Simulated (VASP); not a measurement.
These are PBE GGA, VASP's PBE PAW potentials (set 64) (plane waves; VASP) values and carry that method's errors.

VASP ran on this input.

**INCAR**
```
EDIFFG = -0.02
LCHARG = .False.
ENCUT = 520   ! plane-wave cut-off (eV)
LWAVE = .False.
LMAXMIX = 6   ! l cut-off of mixed one-centre charges
SYSTEM = HfS2
ISMEAR = 0
LASPH = .True.
GGA = PE
NELM = 100   ! most electronic steps
NSW = 60   ! most ionic steps
ISIF = 3   ! ions, shape and volume
IBRION = 2
PREC = Accurate
SIGMA = 0.05   ! width (eV)
ALGO = Normal
EDIFF = 1E-6   ! SCF stop (eV)
LREAL = .False.   ! projection in real space or not
```

**POSCAR**
```
HfS2
1
    1.8243928649    -3.1599409163    -0.0000000000
    1.8243928649     3.1599409163     0.0000000000
    0.0000000000     0.0000000000     6.5060696051
Hf S
1 2
Direct
  0.0000000000   0.0000000000   0.0000000000
  0.3333330000   0.6666670000   0.2215856340
  0.6666670000   0.3333330000   0.7784143660
```

KPOINTS:
```
kpoints
0
gamma
6 6 3
0 0 0
```

POTCAR, in this order: Hf_pv S (PBE.64 set). Program: vasp_std.

Output

### OSZICAR
```
       N       E                     dE             d eps       ncg     rms          rms(c)
DAV:   1     0.100397955312E+03    0.10040E+03   -0.10858E+04   510   0.128E+03
DAV:   2    -0.179421267905E+02   -0.11834E+03   -0.11645E+03   643   0.261E+02
DAV:   3    -0.247114310011E+02   -0.67693E+01   -0.67547E+01   727   0.558E+01
DAV:   4    -0.248007604306E+02   -0.89329E-01   -0.89299E-01   672   0.754E+00
DAV:   5    -0.248031052281E+02   -0.23448E-02   -0.23445E-02   741   0.110E+00    0.484E+01
DAV:   6    -0.230263298815E+02    0.17768E+01   -0.58881E+00   622   0.121E+01    0.367E+01
DAV:   7    -0.229834696337E+02    0.42860E-01   -0.18105E+00   657   0.843E+00    0.353E+00
DAV:   8    -0.229224024259E+02    0.61067E-01   -0.30926E-01   566   0.346E+00    0.185E+00
DAV:   9    -0.229202441935E+02    0.21582E-02   -0.31512E-02   749   0.115E+00    0.889E-01
DAV:  10    -0.229202492044E+02   -0.50110E-05   -0.31283E-03   664   0.316E-01    0.292E-01
DAV:  11    -0.229203652221E+02   -0.11602E-03   -0.66463E-04   720   0.154E-01    0.339E-01
DAV:  12    -0.229203339593E+02    0.31263E-04   -0.12327E-04   664   0.611E-02    0.103E-01
DAV:  13    -0.229203362075E+02   -0.22482E-05   -0.12761E-05   664   0.249E-02    0.173E-02
DAV:  14    -0.229203373550E+02   -0.11475E-05   -0.16409E-06   623   0.957E-03    0.855E-03
DAV:  15    -0.229203373721E+02   -0.17069E-07   -0.22876E-07   437   0.378E-03
   1 F= -.22920337E+02 E0= -.22920337E+02  d E =-.229203E+02
```

### OUTCAR
```
------------------------ aborting loop because EDIFF is reached ----------------------------------------
  FORCE on cell =-STRESS in cart. coord.  units (eV):
  Direction    XX          YY          ZZ          XY          YZ          ZX
  --------------------------------------------------------------------------------------
  Total       -0.0302942     -0.0302942      0.0406037      0.0000000      0.0000000      0.0000000
  in kB       -0.6470285     -0.6470284      0.8672218      0.0000000      0.0000000      0.0000000
  external PRESSURE =      -0.1422784 kB  Pullay stress =       0.0000000 kB
  volume of cell :       75.01
      direct lattice vectors                 reciprocal lattice vectors
     1.824392865 -3.159940916  0.000000000     0.274063777 -0.158230807  0.000000000
     1.824392865  3.159940916  0.000000000     0.274063777  0.158230807  0.000000000
     0.000000000  0.000000000  6.506069605     0.000000000  0.000000000  0.153702629
  FREE ENERGIE OF THE ION-ELECTRON SYSTEM (eV)
  ---------------------------------------------------
  free  energy   TOTEN  =       -22.9203373721 eV

  energy  without entropy=      -22.9203373721  energy(sigma->0) =      -22.92033737

 reached required accuracy - stopping structural energy minimisation
```
(Selected blocks of OUTCAR.)

Without a dispersion term in the relaxation, distances and binding between the weakly bound layers, chains or molecules are unreliable, and so is what depends on them.

The compound is HfS2 in the 1T layered structure. It was relaxed first, which changed the volume by +12 %. The start is the result of an earlier pass.
